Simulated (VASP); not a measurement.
Method: modified Becke-Johnson potential (mBJ), VASP's LDA PAW potentials (set 64) (plane waves; VASP).

A VASP calculation is set up with these files.

**POSCAR**
```
CsPbBr3
1
    5.8362715491     0.0000000000     0.0000000000
    0.0000000000     5.8362715491     0.0000000000
    0.0000000000     0.0000000000     5.8362715491
Cs Pb Br
1 1 3
Direct
  0.0000000000   0.0000000000   0.0000000000
  0.5000000000   0.5000000000   0.5000000000
  0.5000000000   0.0000000000   0.5000000000
  0.0000000000   0.5000000000   0.5000000000
  0.5000000000   0.5000000000   0.0000000000
```

### KPOINTS
```
Regular mesh
0
Gamma
  5 5 5
```

INCAR:
```
! general
SYSTEM =CsPbBr3
PREC   =Accurate
ENCUT  =400   ! plane-wave cut-off (eV)
LREAL  =.FALSE.   ! projection in real space or not
LASPH  =.TRUE.   ! aspherical one-centre terms

! electronic loop
EDIFF  =1E-6   ! SCF stop (eV)
NELM   =300
ALGO   =Normal
IMIX   =1
AMIX   =0.1
LMAXMIX=4
LMIXTAU=.TRUE.

! smearing
ISMEAR =0   ! Gaussian
SIGMA  =0.05

! functional
METAGGA=MBJ

! ions
ISIF   =0

! output
LWAVE  =.FALSE.
LCHARG =.FALSE.
```

File KPOINTS_OPT:
```
k-points along high-symmetry lines
16
Line-mode
Reciprocal
  0.000000   0.000000   0.000000 ! GAMMA
  0.000000   0.500000   0.000000 ! X

  0.000000   0.500000   0.000000 ! X
  0.500000   0.500000   0.000000 ! M

  0.500000   0.500000   0.000000 ! M
  0.000000   0.000000   0.000000 ! GAMMA

  0.000000   0.000000   0.000000 ! GAMMA
  0.500000   0.500000   0.500000 ! R

  0.500000   0.500000   0.500000 ! R
  0.000000   0.500000   0.000000 ! X

  0.500000   0.500000   0.500000 ! R
  0.500000   0.500000   0.000000 ! M
```

POTCAR, in this order: Cs_sv Pb_d Br (LDA.64 set). Program: vasp_std. Read from the step before: WAVECAR.

Output of the run:

### OSZICAR
```
...
DAV: 222    -0.481480611739E+03    0.22249E+01   -0.47132E+01   544   0.593E+01    0.388E+02
DAV: 223    -0.586792484040E+03   -0.10531E+03   -0.11190E+03   736   0.344E+02    0.349E+02
DAV: 224    -0.508032190858E+03    0.78760E+02   -0.13824E+03   576   0.228E+02    0.317E+02
DAV: 225    -0.493022564216E+03    0.15010E+02   -0.87956E+02   576   0.155E+02    0.345E+02
DAV: 226    -0.671612480521E+03   -0.17859E+03   -0.19127E+03   602   0.380E+02    0.255E+02
DAV: 227    -0.534180154035E+03    0.13743E+03   -0.26892E+03   584   0.286E+02    0.300E+02
DAV: 228    -0.491345374037E+03    0.42835E+02   -0.13180E+03   568   0.170E+02    0.207E+02
DAV: 229    -0.485799638621E+03    0.55457E+01   -0.39815E+02   520   0.123E+02    0.192E+02
DAV: 230    -0.487808167564E+03   -0.20085E+01   -0.29236E+02   592   0.105E+02    0.271E+02
DAV: 231    -0.492342479262E+03   -0.45343E+01   -0.22069E+02   520   0.735E+01    0.236E+02
DAV: 232    -0.487199297279E+03    0.51432E+01   -0.23646E+02   520   0.123E+02    0.177E+02
DAV: 233    -0.483312084755E+03    0.38872E+01   -0.16403E+02   594   0.878E+01    0.150E+02
DAV: 234    -0.486277760833E+03   -0.29657E+01   -0.17058E+02   520   0.948E+01    0.181E+02
DAV: 235    -0.483066210581E+03    0.32116E+01   -0.73510E+01   532   0.755E+01    0.106E+02
DAV: 236    -0.497020941937E+03   -0.13955E+02   -0.28210E+02   520   0.180E+02    0.198E+02
DAV: 237    -0.485329551641E+03    0.11691E+02   -0.30790E+02   522   0.127E+02    0.170E+02
DAV: 238    -0.487624359664E+03   -0.22948E+01   -0.13967E+02   524   0.723E+01    0.685E+01
DAV: 239    -0.516873865246E+03   -0.29250E+02   -0.45522E+02   610   0.202E+02    0.213E+02
DAV: 240    -0.500049950801E+03    0.16824E+02   -0.81927E+02   530   0.182E+02    0.181E+02
DAV: 241    -0.497858938251E+03    0.21910E+01   -0.40187E+02   544   0.928E+01    0.183E+02
DAV: 242    -0.486047673886E+03    0.11811E+02   -0.15925E+02   520   0.854E+01    0.586E+01
DAV: 243    -0.485978111450E+03    0.69562E-01   -0.69625E+01   520   0.434E+01    0.768E+01
DAV: 244    -0.124504400842E+04   -0.75907E+03   -0.77884E+03   544   0.126E+02    0.522E+03
DAV: 245    -0.543354700397E+03    0.70169E+03   -0.78242E+03   570   0.283E+02    0.549E+02
DAV: 246    -0.507153631325E+03    0.36201E+02   -0.65265E+02   650   0.177E+02    0.527E+02
DAV: 247    -0.497696252975E+03    0.94574E+01   -0.88897E+01   574   0.610E+01    0.487E+02
DAV: 248    -0.489137174330E+03    0.85591E+01   -0.32229E+02   546   0.153E+02    0.448E+02
DAV: 249    -0.498505827811E+03   -0.93687E+01   -0.41788E+02   528   0.166E+02    0.460E+02
DAV: 250    -0.490990384399E+03    0.75154E+01   -0.40403E+02   520   0.124E+02    0.388E+02
DAV: 251    -0.488340285229E+03    0.26501E+01   -0.37275E+02   520   0.128E+02    0.352E+02
DAV: 252    -0.485193895407E+03    0.31464E+01   -0.14093E+02   520   0.872E+01    0.339E+02
DAV: 253    -0.486742845249E+03   -0.15489E+01   -0.15126E+02   520   0.109E+02    0.259E+02
DAV: 254    -0.481010491466E+03    0.57324E+01   -0.54416E+01   600   0.653E+01    0.225E+02
DAV: 255    -0.482216803517E+03   -0.12063E+01   -0.12932E+01   522   0.263E+01    0.212E+02
DAV: 256    -0.482746888809E+03   -0.53009E+00   -0.65992E+00   520   0.194E+01    0.215E+02
DAV: 257    -0.904195570320E+03   -0.42145E+03   -0.46861E+03   758   0.791E+02    0.175E+02
DAV: 258    -0.541842235630E+03    0.36235E+03   -0.41778E+03   632   0.412E+02    0.346E+02
DAV: 259    -0.496461459291E+03    0.45381E+02   -0.17209E+03   592   0.217E+02    0.130E+02
DAV: 260    -0.484250037619E+03    0.12211E+02   -0.32324E+02   520   0.102E+02    0.188E+02
DAV: 261    -0.483021675274E+03    0.12284E+01   -0.14019E+02   520   0.809E+01    0.113E+02
DAV: 262    -0.486936014197E+03   -0.39143E+01   -0.74509E+01   524   0.513E+01    0.142E+02
DAV: 263    -0.482942245449E+03    0.39938E+01   -0.84867E+01   520   0.774E+01    0.101E+02
DAV: 264    -0.523457405715E+03   -0.40515E+02   -0.34425E+02   698   0.202E+02    0.177E+02
DAV: 265    -0.498960228960E+03    0.24497E+02   -0.13674E+02   520   0.884E+01    0.220E+02
DAV: 266    -0.480524927391E+03    0.18435E+02   -0.14068E+02   526   0.981E+01    0.162E+02
DAV: 267    -0.474408230675E+03    0.61167E+01   -0.75390E+01   592   0.905E+01    0.565E+01
DAV: 268    -0.477458240290E+03   -0.30500E+01   -0.18633E+01   520   0.330E+01    0.128E+02
DAV: 269    -0.480139505424E+03   -0.26813E+01   -0.85687E+00   524   0.232E+01    0.122E+02
DAV: 270    -0.480011983342E+03    0.12752E+00   -0.29707E+01   522   0.465E+01    0.332E+01
DAV: 271    -0.479287783310E+03    0.72420E+00   -0.33565E+01   524   0.229E+01    0.475E+01
DAV: 272    -0.483136034214E+03   -0.38483E+01   -0.71148E+01   524   0.425E+01    0.734E+01
DAV: 273    -0.542464579932E+03   -0.59329E+02   -0.78974E+02   728   0.282E+02    0.683E+01
DAV: 274    -0.495241593554E+03    0.47223E+02   -0.90533E+02   568   0.189E+02    0.321E+01
DAV: 275    -0.507132561331E+03   -0.11891E+02   -0.58983E+02   528   0.133E+02    0.553E+01
DAV: 276    -0.494552881494E+03    0.12580E+02   -0.50875E+02   680   0.103E+02    0.226E+02
DAV: 277    -0.493213544926E+03    0.13393E+01   -0.74843E+02   520   0.115E+02    0.207E+02
DAV: 278    -0.495800467176E+03   -0.25869E+01   -0.16168E+02   520   0.752E+01    0.502E+01
DAV: 279    -0.842987373764E+04   -0.79341E+04   -0.80965E+04   904   0.630E+03    0.563E+03
DAV: 280    -0.422552659451E+03    0.80073E+04   -0.20283E+04   696   0.104E+03    0.415E+02
DAV: 281    -0.496512225172E+03   -0.73960E+02   -0.65318E+03   678   0.457E+02    0.200E+02
DAV: 282    -0.567858123596E+03   -0.71346E+02   -0.19840E+03   774   0.394E+02    0.506E+02
DAV: 283    -0.522116855414E+03    0.45741E+02   -0.17757E+03   562   0.271E+02    0.576E+02
DAV: 284    -0.498211493639E+03    0.23905E+02   -0.86420E+02   572   0.143E+02    0.429E+02
DAV: 285    -0.487027032789E+03    0.11184E+02   -0.38965E+02   534   0.140E+02    0.224E+02
DAV: 286    -0.483126967219E+03    0.39001E+01   -0.17180E+02   524   0.945E+01    0.187E+02
DAV: 287    -0.393826598541E+04   -0.34551E+04   -0.30416E+04   972   0.284E+03    0.997E+01
DAV: 288    -0.545329123276E+03    0.33929E+04   -0.14075E+04   730   0.813E+02    0.305E+02
DAV: 289    -0.510974781625E+03    0.34354E+02   -0.46846E+03   652   0.345E+02    0.261E+02
DAV: 290    -0.564259731793E+03   -0.53285E+02   -0.25449E+03   748   0.543E+02    0.161E+02
DAV: 291    -0.561284182436E+03    0.29755E+01   -0.28175E+03   538   0.392E+02    0.314E+02
DAV: 292    -0.488996213143E+03    0.72288E+02   -0.12720E+03   562   0.179E+02    0.113E+02
DAV: 293    -0.485010137098E+03    0.39861E+01   -0.57648E+02   522   0.185E+02    0.644E+01
DAV: 294    -0.472401612903E+03    0.12609E+02   -0.29912E+02   538   0.115E+02    0.644E+01
DAV: 295    -0.476635645303E+03   -0.42340E+01   -0.18768E+02   528   0.867E+01    0.141E+02
DAV: 296    -0.503611580090E+03   -0.26976E+02   -0.52653E+02   534   0.232E+02    0.227E+02
DAV: 297    -0.608911309828E+03   -0.10530E+03   -0.21789E+03   712   0.229E+02    0.393E+03
DAV: 298    -0.201143245296E+04   -0.14025E+04   -0.27272E+04   754   0.251E+03    0.863E+02
DAV: 299    -0.541979634150E+03    0.14695E+04   -0.82295E+03   732   0.555E+02    0.484E+02
DAV: 300    -0.513467004989E+03    0.28513E+02   -0.28085E+03   706   0.257E+02
   1 F= -.51346700E+03 E0= -.51346700E+03  d E =-.478346E-21
       N       E                     dE             ncg
       N       E                     dE             ncg
       N       E                     dE             ncg
       N       E                     dE             ncg
       N       E                     dE             ncg
       N       E                     dE             ncg
       N       E                     dE             ncg
       N       E                     dE             ncg
       N       E                     dE             ncg
       N       E                     dE             ncg
```

**OUTCAR**
```
------------------------ aborting loop EDIFF was not reached (unconverged)  ----------------------------
  volume of cell :      198.80
      direct lattice vectors                 reciprocal lattice vectors
     5.836271549  0.000000000  0.000000000     0.171342267  0.000000000  0.000000000
     0.000000000  5.836271549  0.000000000     0.000000000  0.171342267  0.000000000
     0.000000000  0.000000000  5.836271549     0.000000000  0.000000000  0.171342267
 POSITION                                       TOTAL-FORCE (eV/Angst)
 -----------------------------------------------------------------------------------
      0.00000      0.00000      0.00000         0.000000      0.000000      0.000000
      2.91814      2.91814      2.91814         0.000000      0.000000      0.000000
      2.91814      0.00000      2.91814         0.000000      0.000000      0.000000
      0.00000      2.91814      2.91814         0.000000      0.000000      0.000000
      2.91814      2.91814      0.00000         0.000000      0.000000      0.000000
 -----------------------------------------------------------------------------------
    total drift:                               -0.000000      0.000000     -0.000000
  FREE ENERGIE OF THE ION-ELECTRON SYSTEM (eV)
  ---------------------------------------------------
  free  energy   TOTEN  =      -513.4670049892 eV

  energy  without entropy=     -513.4670049892  energy(sigma->0) =     -513.46700499

     CMBJ =    1.0000

     CMBJA=   -0.0120

     CMBJB=    1.0230

     CMBJE=    0.5000

    CMBJ =    2.0000
```
(Selected blocks of OUTCAR.)

stdout:
```
...
 -----------------------------------------------------------------------------
|                                                                             |
|           W    W    AA    RRRRR   N    N  II  N    N   GGGG   !!!           |
|           W    W   A  A   R    R  NN   N  II  NN   N  G    G  !!!           |
|           W    W  A    A  R    R  N N  N  II  N N  N  G       !!!           |
|           W WW W  AAAAAA  RRRRR   N  N N  II  N  N N  G  GGG   !            |
|           WW  WW  A    A  R   R   N   NN  II  N   NN  G    G                |
|           W    W  A    A  R    R  N    N  II  N    N   GGGG   !!!           |
|                                                                             |
|     The electronic self-consistency was not achieved in the given           |
|     number of steps (NELM). The forces and other quantities evaluated       |
|     might not be reliable so examine the results carefully. If you find     |
|     spurious results, we suggest increasing NELM, if you were close to      |
|     convergence or switching to a different ALGO or adjusting the           |
|     density mixing parameters otherwise.                                    |
|                                                                             |
 -----------------------------------------------------------------------------

   1 F= -.51346700E+03 E0= -.51346700E+03  d E =-.478346E-21
 Start KPOINTS_OPT (optional k-point list driver)
k-point batch [1-10\96]
       N       E                     dE             ncg
k-point batch [11-20\96]
       N       E                     dE             ncg
k-point batch [21-30\96]
       N       E                     dE             ncg
k-point batch [31-40\96]
       N       E                     dE             ncg
k-point batch [41-50\96]
       N       E                     dE             ncg
k-point batch [51-60\96]
       N       E                     dE             ncg
k-point batch [61-70\96]
       N       E                     dE             ncg
k-point batch [71-80\96]
       N       E                     dE             ncg
k-point batch [81-90\96]
       N       E                     dE             ncg
k-point batch [91-96\96]
       N       E                     dE             ncg
```

Convergence was not reached.

mBJ is a potential without an energy functional, so only the levels of a converged run count. Here the self-consistency failed, so the levels can't be used either.

The compound is CsPbBr3 in the cubic perovskite structure, the ideal cubic form; the compound distorts at low or room temperature. This cell is one point of a volume scan, at 1.03 of the reference volume.
